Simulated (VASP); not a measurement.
OSZICAR of a VASP run on NiSi2 (fluorite):

### OSZICAR
```
       N       E                     dE             d eps       ncg     rms          rms(c)
DAV:   1     0.944135357729E+02    0.94414E+02   -0.68965E+03    26   0.111E+03
DAV:   2     0.616988387977E+01   -0.88244E+02   -0.83092E+02    36   0.223E+02
DAV:   3     0.251565158058E+01   -0.36542E+01   -0.36036E+01    31   0.480E+01
DAV:   4     0.241238165811E+01   -0.10327E+00   -0.96798E-01    39   0.829E+00
DAV:   5     0.240803207324E+01   -0.43496E-02   -0.42891E-02    36   0.852E-01    0.275E+01
DAV:   6    -0.187476257921E+02   -0.21156E+02   -0.27447E+02    26   0.268E+02    0.952E+01
DAV:   7    -0.135612097089E+01    0.17392E+02   -0.23495E+01    31   0.105E+02    0.386E+01
DAV:   8     0.549667164153E+01    0.68528E+01   -0.14849E+01    31   0.905E+01    0.193E+01
DAV:   9     0.595230644600E+01    0.45563E+00   -0.35979E+00    39   0.214E+01    0.106E+01
DAV:  10     0.609647300254E+01    0.14417E+00   -0.23905E-01    31   0.900E+00    0.667E+00
DAV:  11     0.610858978043E+01    0.12117E-01   -0.78867E-01    31   0.104E+01    0.103E+01
DAV:  12     0.618897986401E+01    0.80390E-01   -0.10192E-01    31   0.621E+00    0.776E+00
DAV:  13     0.622318651552E+01    0.34207E-01   -0.24885E-01    26   0.827E+00    0.324E+00
DAV:  14     0.622847984080E+01    0.52933E-02   -0.60500E-02    31   0.365E+00    0.384E+00
DAV:  15     0.623054694547E+01    0.20671E-02   -0.58232E-03    26   0.100E+00    0.165E+00
DAV:  16     0.623048623975E+01   -0.60706E-04   -0.70393E-03    31   0.102E+00    0.110E+00
DAV:  17     0.622959299500E+01   -0.89324E-03   -0.99155E-03    26   0.102E+00    0.143E+00
DAV:  18     0.623087234796E+01    0.12794E-02   -0.35544E-03    31   0.657E-01    0.132E-01
DAV:  19     0.623085804722E+01   -0.14301E-04   -0.42601E-05    34   0.545E-02    0.145E-01
DAV:  20     0.623088021175E+01    0.22165E-04   -0.20168E-05    39   0.514E-02    0.404E-02
DAV:  21     0.623088281964E+01    0.26079E-05   -0.82094E-06    31   0.199E-02    0.121E-02
DAV:  22     0.623088238696E+01   -0.43268E-06   -0.27052E-07    13   0.727E-03
   1 F= 0.62308824E+01 E0= 0.62454264E+01  d E =-.436319E-01
```

Question: Which electronic solver shows in the log?

Answer: It is blocked Davidson (ALGO = Normal, or the opening steps of other solvers). The INCAR had ALGO = Normal.

Question: How was spin treated?

Answer: Without spin polarisation: there is no mag entry.

Question: Can the final energy be trusted as converged?

Answer: Only the electronic loop converged. The energy itself can't be trusted, as a single k-point is far too few for this metal and the highest band is partly occupied. The loop stopped with EDIFF = 1E-6, NELM = 100 (PBE GGA, plane waves, VASP's PBE PAW potentials (set 64)).

The compound is NiSi2 in the fluorite structure. The cell is slightly strained from cubic and was not relaxed at this level, and atoms are displaced from their ideal sites. The k-mesh is coarse (spacing up to 2.00 per Å, 2π included), so the numbers are not converged in it. The run is one of a series of settings (KPOINTS 1×1×1 Γ-centred mesh against the base run), some of them coarse on purpose. The run is not spin-polarised, so no magnetic state was tried. VASP warned that the highest band is occupied, so more bands are needed.
